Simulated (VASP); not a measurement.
Calculation: PBEsol GGA, VASP's PBE PAW potentials (set 64) (plane waves; VASP).

VASP input:

**INCAR**
```
SYSTEM = CdI2
PREC = Accurate; ENCUT = 520; LREAL = .FALSE.
LASPH = .TRUE.
EDIFF = 1E-7; NELM = 100; ALGO = Normal
LMAXMIX = 4
ISMEAR = -5
GGA = PS
ISIF = 2
LWAVE = .FALSE.; LCHARG = .TRUE.; LORBIT = 11
NEDOS = 601
LEFG = .TRUE.
```

### KPOINTS
```
Automatic mesh
0
Gamma
7 7 4
0 0 0
```

File POSCAR:
```
CdI2
4.2319830
  0.5000000012  -0.8660254736   0.0000000000
  0.5000000012   0.8660254736   0.0000000000
  0.0000000000   0.0000000000   1.6436067198
Cd I
1 2
Cartesian
  0.0000000000   0.0000000000   0.0000000000
  0.5000000012   0.2886757352   0.4026076775
  0.5000000012  -0.2886757352   1.2409990423
```

POTCAR, in this order: Cd I (PBE.64 set). Program: vasp_std.

**Question.** What will the output report for the number of irreducible k-points (NKPTS), largest plane-wave count, number of space-group operations, FFT grid (NGX, NGY, NGZ)?

**Answer.** 
```
Item                                           Value
--------------------------------------  ------------
number of irreducible k-points (NKPTS)            28
largest plane-wave count                        2923
number of space-group operations                  12
FFT grid (NGX, NGY, NGZ)                32 × 32 × 54
```

The compound is CdI2 in the 1T layered structure. It was relaxed first.
